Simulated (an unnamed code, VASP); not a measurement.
# SnF: VASP beside the unnamed code

Wanted: the spread between two codes on one cell, functional and k mesh. The structure shown is the end of the unnamed-code relaxation below.

Main program and level: unnamed code; plane waves, with VASP 6.6.1 beside it; PBE.

### Step 1. The structure

The cell holds 4 atoms: 2 F and 2 Sn. Cell: a = 5.020 Å, b = 5.020 Å, c = 33.474 Å, α = 90.0°, β = 90.0°, γ = 120.0°. Vacuum lies along c.

### Step 2. The unnamed code: relaxation, PBE

The unnamed code runs on its PAW soft_1 files.

This run makes the geometry at which the two programs are then compared.

input.yaml reads:

```yaml
crystal:
  lattice:
    - [5.020008699, 0.0, 0.0]
    - [-2.5100043495, 4.3474550606, 0.0]
    - [0.0, 0.0, 33.473511648]
  atoms:
    - { symbol: F, position: [0.0, 0.0, 0.1998687115] }
    - { symbol: F, position: [0.3333333333, 0.6666666667, 0.3329929192] }
    - { symbol: Sn, position: [0.0, 0.0, 0.2585099519] }
    - { symbol: Sn, position: [0.3333333333, 0.6666666667, 0.2743516787] }
  periodic: [true, true, false]
kpoints:
  mp_grid: { grid: [12, 12, 1] }
hamiltonian:
  xc: pbe
  pseudopotentials: { kind: paw, paw: { folder: soft_1 } }
scf:
  occupations: { method: gaussian, width: 0.1 }
output:
  forces: true
  stress: true
  eigenvalues: true
  write_density: true
  write_potential: true
  elf: true
  volumetric_format: npy
relax:
  adjacent_minimum: "off"
  f_tol: 0.005
  max_steps: 80
  cell: { stress_2d_tol: 0.02 }
```

On the command line:

```
dft run input.yaml --threads 4 --pin off --max-ram 16384MiB --backend cpu --events-out ev --progress --plain --runs-dir out
```

Numbers of over 12 decimals in the logs are rounded to 6 here.

What it wrote:

```text
Engine: dft, aarch64-unknown-linux-gnu
Pseudopotentials: kind: paw
Pseudopotential: F, paw, valence charge 7, recommended cutoff 420 eV (normal), soft_1/F.paw
Pseudopotential: Sn, paw, valence charge 14, recommended cutoff 420 eV (normal), soft_1/Sn.paw
Functional definition: PBE
  parameter kappa = 0.804
  parameter beta = 0.066725
  exchange = pbe_x(kappa = kappa, mu = beta*pi^2/3)
  correlation = pbe_c(beta = beta)
Crystal: 4 atoms, lattice volume = 730.535 Å³
Basis set: ecut = 420 eV, 14361 PW (Γ), exchange–correlation on 72×72×450 points (8 copies of the dense FFT grid, shifted against one another)
Bands: 26, of which v1, the nominal top of the filled ones, is band 21 counted from 1 (20 counted from 0)
Symmetry: 12 space group operations
Space group: P-3m1 (ITA 164), of the structure as read, at distance tolerance 9.0e-5 Å
k-points: 19 of 144
Non-local potential: F, projectors of the file, l = 0: 2, l = 1: 2, l = 2: 1
Non-local potential: Sn, projectors of the file, l = 0: 2, l = 1: 2, l = 2: 2, l = 3: 1
PAW form: soft (Blöchl's): semilocal exchange-correlation on the pseudo side does not see the compensation charge
PAW one-centre angular grid: F, 110 points (default); XC on 64 Gauss nodes
PAW one-centre angular grid: Sn, 590 points (default); XC on 64 Gauss nodes
Initial density: superposition of atomic densities (neutral atoms: chi_scale 0, normalization atom)
Initial wavefunctions: pseudopotential atomic-orbital guess
Functional: x = pbe(κ = 0.804, μ = 0.219515), c = pbe(β = 0.066725)
SCF iter   1: F=—  HF=-13667.571592 eV  |F-HF|=—  |Δ(HF+E_count)|=         —  Δρ=3.12e-2  dr2=8.00e0  ethr=3.10e-3  ⟨swp⟩=10.0  Hψ=2830  notcnv=0
preconditioner: auto → LDOS  [insulator: Δε(μ)=0.521 eV  Ē_g=9.796 eV  σ=0.100 eV  W_gap=0.65  n_scr=72 (ndim 8)  ℏωp=5.8 eV  f_vac=0.814  D(μ)=0.27/eV (n_scr^D=2)  ε∞_Penn≈1.4  β→1.0]
SCF iter   2: F=—  HF=-13677.787091 eV  |F-HF|=—  |Δ(HF+E_count)|=    1.02e1  Δρ=1.19e-1  dr2=1.12e2  ethr=3.10e-3  ⟨swp⟩=7.3  Hψ=1899  notcnv=0  defer=17  recentre
SCF iter   3: F=—  HF=-13665.811310 eV  |F-HF|=—  |Δ(HF+E_count)|=    1.20e1  Δρ=1.46e-2  dr2=2.27e0  ethr=3.10e-3  ⟨swp⟩=5.9  Hψ=1683  notcnv=0  defer=2
SCF iter   4: F=—  HF=-13665.186032 eV  |F-HF|=—  |Δ(HF+E_count)|=   6.25e-1  Δρ=3.03e-3  dr2=7.03e-2  ethr=3.10e-3  ⟨swp⟩=3.6  Hψ=1018  notcnv=0  defer=17
SCF iter   5: F=—  HF=-13665.159021 eV  |F-HF|=—  |Δ(HF+E_count)|=   2.70e-2  Δρ=6.26e-4  dr2=5.70e-3  ethr=1.67e-4  ⟨swp⟩=3.5  Hψ=1300  notcnv=0  defer=17
SCF iter   6: F=—  HF=-13665.156862 eV  |F-HF|=—  |Δ(HF+E_count)|=   2.16e-3  Δρ=1.77e-4  dr2=2.10e-4  ethr=1.36e-5  ⟨swp⟩=3.8  Hψ=1097  notcnv=0  defer=17
SCF iter   7: F=—  HF=-13665.156845 eV  |F-HF|=—  |Δ(HF+E_count)|=   1.72e-5  Δρ=6.35e-5  dr2=3.79e-5  ethr=4.99e-7  ⟨swp⟩=3.0  Hψ=1012  notcnv=0  defer=17
SCF iter   8: F=—  HF=-13665.156939 eV  |F-HF|=—  |Δ(HF+E_count)|=   9.37e-5  Δρ=3.05e-5  dr2=9.36e-6  ethr=9.03e-8  ⟨swp⟩=3.1  Hψ=952  notcnv=0  defer=17
SCF iter   9: F=—  HF=-13665.156937 eV  |F-HF|=—  |Δ(HF+E_count)|=   2.15e-6  Δρ=6.15e-6  dr2=8.22e-7  ethr=2.23e-8  ⟨swp⟩=2.7  Hψ=784  notcnv=0  defer=17
iter 10 did not close the SCF: its close was put off until two iterations running show no level that it waits for move by more than its bar (scf_convergence_deferred on its scf_iter line)
[...]
SCF 1 converged in 12 iterations: F = -13665.156936 eV  dr2 = 7.48e-12
  greatest PAW one-centre occupation: 0.992 electrons in one spin orbital (limit 2), on the Sn atom at site 3 (counted from 0), in its partial waves of l = 2
relax step   1: F+E_penalty+E_count = -13665.15693640 eV  Δ(F+E_penalty+E_count) = +0.000e0 eV  max|allowed force component| = 9.399e-4 eV/Å  Δτ_max = 0.0000 Å  P = +0.010 N/m  Ω = 730.535 Å³  fix = [c, alpha, beta]  reactions: c +0.000 N/m  (12 SCF iters, dr2 threshold 1.00e-7 eV, accepted)
Initial density: handed on by an earlier stage of this run
Initial wavefunctions: pseudopotential atomic-orbital guess (no wavefunctions were taken with the density)
[...]
SCF iter   1: F=—  HF=-13665.156838 eV  |F-HF|=—  |Δ(HF+E_count)|=         —  Δρ=1.82e-6  dr2=8.58e-9  ethr=3.92e-7  ⟨swp⟩=5.3  Hψ=5391  notcnv=0
eigensolver tolerance schedule: the retry pair's looser diagonalisation over-reported the residual by 19206.63 of it (diagonalisation noise at an unbounded share of the residual, at the tolerance the schedule requests for it); recorded, not acted on — ethr = c·dr2/N_el stays at c = 1.0e-1
preconditioner: auto → LDOS  [insulator: Δε(μ)=0.455 eV  Ē_g=7.856 eV  σ=0.100 eV  W_gap=0.67  n_scr=72 (ndim 8)  ℏωp=5.8 eV  f_vac=0.832  D(μ)=0.28/eV (n_scr^D=2)  ε∞_Penn≈1.6  β→1.0]
SCF iter   2: F=—  HF=-13665.156936 eV  |F-HF|=—  |Δ(HF+E_count)|=   9.83e-5  Δρ=2.67e-6  dr2=2.75e-8  ethr=2.04e-11  ⟨swp⟩=6.2  Hψ=1954  notcnv=0
SCF iter   3: F=—  HF=-13665.156936 eV  |F-HF|=—  |Δ(HF+E_count)|=   1.42e-9  Δρ=1.06e-6  dr2=2.68e-9  ethr=2.04e-11  ⟨swp⟩=2.3  Hψ=913  notcnv=0
SCF iter   4: F=—  HF=-13665.156936 eV  |F-HF|=—  |Δ(HF+E_count)|=   2.83e-9  Δρ=8.13e-7  dr2=1.85e-9  ethr=6.37e-12  ⟨swp⟩=2.8  Hψ=778  notcnv=0
SCF iter   5: F=—  HF=-13665.156936 eV  |F-HF|=—  |Δ(HF+E_count)|=  1.06e-10  Δρ=5.75e-7  dr2=8.51e-10  ethr=4.40e-12  ⟨swp⟩=1.8  Hψ=585  notcnv=0
SCF iter   6: F=—  HF=-13665.156936 eV  |F-HF|=—  |Δ(HF+E_count)|=  6.00e-11  Δρ=4.40e-7  dr2=5.23e-10  ethr=2.03e-12  ⟨swp⟩=1.9  Hψ=603  notcnv=0
SCF iter   7: F=—  HF=-13665.156936 eV  |F-HF|=—  |Δ(HF+E_count)|=  2.73e-11  Δρ=2.04e-7  dr2=1.05e-10  ethr=1.25e-12  ⟨swp⟩=2.2  Hψ=782  notcnv=0
SCF iter   8: F=—  HF=-13665.156936 eV  |F-HF|=—  |Δ(HF+E_count)|=  2.55e-11  Δρ=1.40e-7  dr2=5.51e-11  ethr=1.00e-12  ⟨swp⟩=1.3  Hψ=500  notcnv=0
SCF iter   9: F=—  HF=-13665.156936 eV  |F-HF|=—  |Δ(HF+E_count)|=  7.28e-12  Δρ=5.44e-8  dr2=8.35e-12  ethr=1.00e-12  ⟨swp⟩=1.9  Hψ=583  notcnv=0
SCF iter  10: F=-13665.156936 eV  HF=-13665.156936 eV  |F-HF|=2.55e-11  |Δ(HF+E_count)|=  1.46e-11  Δρ=1.72e-9  dr2=1.60e-14  ethr=1.00e-12  ⟨swp⟩=12.4  Hψ=3780  notcnv=0
SCF 2 converged in 10 iterations: F = -13665.156936 eV  dr2 = 1.60e-14
relax step   2: F+E_penalty+E_count = -13665.15693640 eV  Δ(F+E_penalty+E_count) = -6.548e-11 eV  max|allowed force component| = 9.405e-4 eV/Å  Δτ_max = 0.0000 Å  P = +0.010 N/m  Ω = 730.535 Å³  fix = [c, alpha, beta]  reactions: c +0.000 N/m  stress off target by 9.99e-3 N/m on what of the cell is left free  SCF on the basis re-selected at this cell (its energy is not comparable with the rows above)  (10 SCF iters)
basis re-selected at this cell: Δ(F+E_penalty+E_count) = -6.548e-11 eV, ΔP = -0.000 N/m vs the last step (what re-selecting the basis moved, of the pressure what is left beyond the Pulay correction that the steps carried, after the strain that the cell walked since its last selection, with what the two solves' SCF thresholds leave and, on support functions, any second-order correction that the steps lacked; it is no  [...]
WARN: The output density's exchange-correlation potential varies sharply where the density is thin. Do not read a vacuum level from v_tot or v_xc, or from such a field of the output density. On a cell that repeats whose density bears no net charge and no dipole along the vacuum's axis use v_es (v_loc + v_h of the components); under efield.dipole_correction with no amplitude use v_es + v_field, which holds any externa [...]
SCF converged after 10 iterations
Free energy (F): -13665.156936 eV
Harris-Foulkes:  -13665.156936 eV  (|F-HF|=2.55e-11)
Internal energy: -13665.155558 eV  (E = F + TS)
E sigma→0 (E₀):  -13665.156247 eV
Entropy (-TS):   -0.001378 eV (-0.345 meV/atom)
Fermi energy:    -6.876196 eV
--- Per-component energies (eV) ---
  E_band       = -871.961293
  E_kinetic    = 726.933851
  E_local      = -54390.877567  (includes V_loc(G=0)·N_el)
  E_nonlocal   = 463.756850
  E_hartree    = 26737.676783
  E_xc         = -402.817972
  E_vxc        = -353.937788  (∫ρ·V_xc dr)
  E_paw        = -9149.014299  (= ΣΔE_a)
  E_vpaw       = -793.192187  (= ΣTr[D̂ρ^β])
  E_aug_tail   = 0.001981  (compensation charges beyond the density's cutoff)
  E_ewald      = 22349.184815
  E_smearing   = -0.001378  (= −TS)
  E_closure    = -0.000000  (closes the sum)
  Σ components = -13665.156936   (vs F -13665.156936, Δ=0.00e0)
--- Forces (eV/Å), atoms counted from 1 ---
  atom   1  F     -0.00000000    -0.00000000    -0.00042508
  atom   2  F      0.00000000     0.00000000     0.00042508
  atom   3  Sn     0.00000000    -0.00000000    -0.00094052
  atom   4  Sn    -0.00000000     0.00000000     0.00094052
  max |Σ_I F_I| component: 1.85e-17 eV/Å
--- 2D stress c σ (N/m, compression-positive) ---
        0.009989       0.000000       0.000000
        0.000000       0.009989       0.000000
        0.000000       0.000000       0.000000
  P = ½ c Tr σ = 0.0100 N/m
--- Band table (eV; the first three rows and the last of 19) ---
  k-point 0: bands = [... 17 lower, -10.1947, -10.1947, -7.7510, -6.9069, -6.9069, -5.0207, -3.5527, -3.5527, ... 1 higher]
  k-point 1: bands = [... 17 lower, -10.1938, -10.1857, -8.2007, -6.9887, -6.4518, -4.9601, -3.5710, -3.3651, ... 1 higher]
  k-point 2: bands = [... 17 lower, -10.1919, -10.1625, -8.8061, -7.1818, -5.8959, -4.7979, -3.4405, -2.8596, ... 1 higher]
  k-point 18: bands = [... 17 lower, -10.2152, -9.9182, -9.9182, -8.4350, -3.1414, -3.1414, -2.8088, -2.8088, ... 1 higher]
--- Relaxed structure (1 steps of the walk, 1 accepted, 1 SCFs on fresh bases) ---
  F+E_penalty+E_count = -13665.15693640 eV   max|allowed force component| = 9.405e-4 eV/Å   (the final SCF, on the basis selected at the relaxed cell)
  cell:  # Å, volume = 730.5347 Å³
    - [5.020009, 0.0, 0.0]
    - [-2.510004, 4.347455, 0.0]
    - [0.0, 0.0, 33.473511648]
  atoms:
    - { symbol: F, position: [9.251858539620026e-18, -5.0885221963063406e-17, 0.199868711475] }
    - { symbol: F, position: [0.333333, 0.666667, 0.332992919175] }
    - { symbol: Sn, position: [9.251858539620026e-18, -5.0885221963063406e-17, 0.258509951925] }
    - { symbol: Sn, position: [0.333333, 0.666667, 0.274351678725] }
```

Wall time 21 s (4 threads of Arm Neoverse V1, shared host); peak memory 1.2 GiB.

In the SCF lines HF is the Harris–Foulkes energy and dr2 the Hartree energy of the density residual, in eV; the loop may stop once dr2 is under the threshold and the program's other checks hold. Hψ counts applications of the Hamiltonian.

### Step 3. VASP: single point, PBE

The same cell, functional, mesh and smearing now go to VASP, with its own data sets.

Lines of VASP's logs that name or quote its potential files are left out.

INCAR reads:

```
SYSTEM = SnF
PREC = Accurate
ENCUT = 520
EDIFF = 1E-06
NELM = 120
ISMEAR = 0
SIGMA = 0.1
LREAL = .FALSE.
ALGO = Normal
GGA = PE
NBANDS = 27
LORBIT = 11
LWAVE = .FALSE.
LCHARG = .FALSE.
ISIF = 2
LDIPOL = .TRUE.
IDIPOL = 3
DIPOL = 0.5 0.5 0.266
LVHAR = .TRUE.
LASPH = .TRUE.
GGA_COMPAT = .FALSE.
NELMDL = -8
KPAR = 2
```

POSCAR reads:

```
SnF
1.0
    5.0200086990      0.0000000000      0.0000000000
   -2.5100043495      4.3474550606      0.0000000000
    0.0000000000      0.0000000000     33.4735116480
F Sn
2 2
Direct
    0.0000000000      0.0000000000      0.1998687115
    0.3333333333      0.6666666667      0.3329929192
    0.0000000000      0.0000000000      0.2585099519
    0.3333333333      0.6666666667      0.2743516787
```

KPOINTS reads:

```
Automatic mesh
0
Gamma
12 12 1
0 0 0
```

PAW data sets: F and Sn_d (PBE family, release 64).

On the command line:

```
mpirun -np 2 vasp_std
```

What it wrote:

```text
[banner, memory and clock lines left out]
running    2 mpi-ranks, on    1 nodes
 distrk:  each k-point on    1 cores,    2 groups
 distr:  one band on    1 cores,    1 groups

 POSCAR found type information on POSCAR F Sn
 POSCAR found :  2 types and       4 ions
 LDA part: xc-table for (Slater+PW92), standard interpolation
 POSCAR, INCAR and KPOINTS ok, starting setup
 FFT: planning ... GRIDC
 FFT: planning ... GRID_SOFT
 FFT: planning ... GRID
 WAVECAR not read
 entering main loop
       N       E                     dE             d eps       ncg     rms          rms(c)
DAV:   1     0.332848808498E+03    0.33285E+03   -0.17366E+04  1362   0.112E+03
DAV:   2     0.475177981146E+02   -0.28533E+03   -0.27804E+03  1443   0.269E+02
DAV:   3    -0.159983059098E+02   -0.63516E+02   -0.62863E+02  1171   0.131E+02
DAV:   4    -0.190604038032E+02   -0.30621E+01   -0.30538E+01  1197   0.350E+01
DAV:   5    -0.191281712432E+02   -0.67767E-01   -0.67731E-01  1248   0.555E+00
DAV:   6    -0.191304536707E+02   -0.22824E-02   -0.22822E-02  1327   0.117E+00
DAV:   7    -0.191305538759E+02   -0.10021E-03   -0.10020E-03  1389   0.219E-01
DAV:   8    -0.191305576569E+02   -0.37810E-05   -0.37810E-05  1414   0.337E-02    0.880E+00
DAV:   9    -0.167440075625E+02    0.23866E+01   -0.98373E+00  1563   0.267E+01    0.379E+00
DAV:  10    -0.167536510587E+02   -0.96435E-02   -0.12556E+00  1250   0.589E+00    0.243E+00
DAV:  11    -0.166910341344E+02    0.62617E-01   -0.22833E-01  1382   0.383E+00    0.713E-01
DAV:  12    -0.166730287095E+02    0.18005E-01   -0.61730E-02  1835   0.379E+00    0.191E-01
DAV:  13    -0.166770614747E+02   -0.40328E-02   -0.11302E-02  1254   0.649E-01    0.980E-02
DAV:  14    -0.166783697767E+02   -0.13083E-02   -0.22079E-03  1197   0.310E-01    0.597E-02
[...]
DAV:  19    -0.166794374329E+02   -0.13016E-03   -0.15100E-05  1134   0.518E-02    0.380E-03
DAV:  20    -0.166795408845E+02   -0.10345E-03   -0.47587E-06   927   0.121E-02    0.248E-03
DAV:  21    -0.166796093322E+02   -0.68448E-04   -0.14182E-06   884   0.582E-03    0.120E-03
DAV:  22    -0.166796455513E+02   -0.36219E-04   -0.10324E-06   860   0.602E-03    0.102E-03
DAV:  23    -0.166796596588E+02   -0.14107E-04   -0.25285E-07   870   0.535E-03    0.348E-04
DAV:  24    -0.166796652559E+02   -0.55971E-05   -0.91371E-08   806   0.194E-03    0.184E-04
DAV:  25    -0.166796669095E+02   -0.16536E-05   -0.24857E-08   732   0.173E-03    0.209E-04
DAV:  26    -0.166796678067E+02   -0.89720E-06   -0.10603E-08   653   0.151E-03
   1 F= -.16679668E+02 E0= -.16678978E+02  d E =-.137912E-02
```

Parts of OUTCAR (step 3):

```text
ion  position               nearest neighbor table
   1  0.000  0.000  0.200-   3 1.96
   2  0.333  0.667  0.333-   4 1.96
   3  0.000  0.000  0.259-   1 1.96   4 2.95   4 2.95   4 2.95
   4  0.333  0.667  0.274-   2 1.96   3 2.95   3 2.95   3 2.95

  LATTYP: Found a hexagonal cell.
 ALAT       =     5.0200086990
 C/A-ratio  =     6.6680186540

 Subroutine GETGRP returns: Found 12 space group operations
 (whereof  6 operations were pure point group operations)

The static configuration has the point symmetry C_3v.
 The point group associated with its full space group is D_3d.

 Found     19 irreducible k-points:

   k-points           NKPTS =     19   k-points in BZ     NKDIM =     19   number of bands    NBANDS=     27

   dimension x,y,z NGX =    40 NGY =   40 NGZ =  250
   dimension x,y,z NGXF=    80 NGYF=   80 NGZF=  500

   ENCUT  =  520.0 eV  38.22 Ry    6.18 a.u.   9.33  9.33 62.24*2*pi/ulx,y,z

   NELECT =      42.0000    total number of electrons

 k-points in reciprocal lattice and weights: Automatic mesh
   0.00000000  0.00000000  0.00000000       0.007
   0.08333333 -0.00000000  0.00000000       0.042
   0.16666667 -0.00000000  0.00000000       0.042
   0.25000000 -0.00000000  0.00000000       0.042
   0.33333333 -0.00000000  0.00000000       0.042
   0.41666667 -0.00000000  0.00000000       0.042
   0.50000000 -0.00000000  0.00000000       0.021
   0.08333333  0.08333333  0.00000000       0.042
   0.16666667  0.08333333  0.00000000       0.083
[...]
0.33333333  0.25000000  0.00000000       0.083
   0.33333333  0.33333333  0.00000000       0.014

 dipolmoment           0.000000      0.000000      0.000001 electrons x Angstroem

 average (electrostatic) potential at core
       1 -84.1753       2 -84.1753       3-112.3302       4-112.3302

 E-fermi :  -5.5347

 k-point     1 :       0.0000    0.0000    0.0000
  band No.  band energies     occupation
    ...
     18      -8.8321      2.00000
     19      -8.8321      2.00000
     20      -6.4095      2.00000
     21      -5.5655      1.33631
     22      -5.5655      1.33631
     23      -3.6835      0.00000
     24      -2.2113      0.00000
     25      -2.2113      0.00000
     26       0.0037      0.00000
     27       1.1154      0.00000

 k-point     2 :       0.0833   -0.0000    0.0000
  band No.  band energies     occupation
    ...
     17      -9.0204      2.00000
     18      -8.8311      2.00000
     19      -8.8231      2.00000
     20      -6.8574      2.00000
     21      -5.6471      1.88801
     22      -5.1113      0.00000
     23      -3.6230      0.00000
     24      -2.2295      0.00000
     25      -2.0238      0.00000
     26       0.1209      0.00000
    ...

 k-point     3 :       0.1667   -0.0000    0.0000
  band No.  band energies     occupation
    ...
     17      -9.0442      2.00000
     18      -8.8292      2.00000
     19      -8.7999      2.00000
     20      -7.4592      2.00000
     21      -5.8398      1.99998
     22      -4.5555      0.00000
     23      -3.4607      0.00000
     24      -2.0992      0.00000
     25      -1.5185      0.00000
     26       0.3888      0.00000
    ...

  Total       -0.0873906     -0.0873906      0.4949819      0.0000000     -0.0000000      0.0000000
  in kB       -0.1916614     -0.1916614      1.0855731      0.0000000     -0.0000000      0.0000000
  external PRESSURE =       0.2340834 kB  Pullay stress =       0.0000000 kB

  energy-cutoff  :      520.00
  volume of cell :      730.53
      direct lattice vectors                 reciprocal lattice vectors
     5.020008699  0.000000000  0.000000000     0.199202842  0.115009814  0.000000000
    -2.510004349  4.347455061  0.000000000     0.000000000  0.230019629  0.000000000
     0.000000000  0.000000000 33.473511648     0.000000000  0.000000000  0.029874368

 POSITION                                       TOTAL-FORCE (eV/Angst)
 -----------------------------------------------------------------------------------
      0.00000      0.00000      6.69031         0.000000     -0.000000     -0.153569
     -0.00000      2.89830     11.14644        -0.000000      0.000000      0.153569
      0.00000      0.00000      8.65324         0.000000      0.000000      0.153414
     -0.00000      2.89830      9.18351        -0.000000     -0.000000     -0.153414
 -----------------------------------------------------------------------------------
    total drift:                                0.000001     -0.000000      0.000083

  FREE ENERGIE OF THE ION-ELECTRON SYSTEM (eV)
  ---------------------------------------------------
  free  energy   TOTEN  =       -16.6796678067 eV

  energy  without entropy=      -16.6782886910  energy(sigma->0) =      -16.67897825

 vacuum level on the upper side and lower side of the slab         1.367         1.367

 total charge
# of ion       s       p       d       tot
------------------------------------------
    1        1.745   4.307   0.000   6.052
    2        1.745   4.307   0.000   6.052
    3        1.188   1.020  10.029  12.237
    4        1.188   1.020  10.029  12.237
--------------------------------------------------
tot          5.867  10.653  20.058  36.578

[... 3 further parts left out ...]
```

The run ends at a pressure of 0.02 GPa, with forces up to 0.15 eV/Å.

### Step 4. Differences

Known differences besides the potentials themselves: the unnamed code cuts the interaction across the vacuum, VASP repeats the sheet with a dipole correction (LDIPOL); the cutoff is 420 eV in the unnamed code and 520 eV in VASP. Total energies have different zeros and are not compared.

Forces (eV/Å; atoms numbered as in POSCAR):

| atom | unnamed code x, y, z | VASP x, y, z |
| --- | --- | --- |
| F1 | 0.000, 0.000, 0.000 | 0.000, 0.000, -0.154 |
| F2 | 0.000, 0.000, 0.000 | 0.000, 0.000, 0.154 |
| Sn3 | 0.000, 0.000, -0.001 | 0.000, 0.000, 0.153 |
| Sn4 | 0.000, 0.000, 0.001 | 0.000, 0.000, -0.153 |

The forces differ by 89 meV/Å r.m.s., where the r.m.s. force is 0.000 eV/Å in the unnamed code and 0.089 eV/Å in VASP: the atoms lie near their places of rest in the unnamed code, so a percentage would say little (all taken over all components). Where the cell holds vacuum, a pressure given here is an average over it and none of the material.

### Step 5. What came out

| Item | Value |
| --- | --- |
| r.m.s. force difference (single point, PBE) | 89 meV/Å |

What this shows: The r.m.s. force difference is 89 meV/Å (single point, PBE), beyond the 12 meV/Å picked in this series as the mark of a large difference. What causes the difference of the single point, PBE pair stays open here. Such differences can come from data sets, numerical settings and the points named under the comparisons, not from the functional's error against experiment.

[Lines on the potential files, build, host, timing and source positions are cut from VASP's logs without a mark.]

[Logs are printed without paths, hosts, clocks, repeated set-up lines and the standing remarks that a program may print on its own settings, such as how far it seeks lower states.]

[Hosts, paths, dates, database ids (printed as entryN), source tags and the programs' standing remarks are cut or masked in the printed files.]

[VASP runs that did not converge can be left out without a line of their own.]
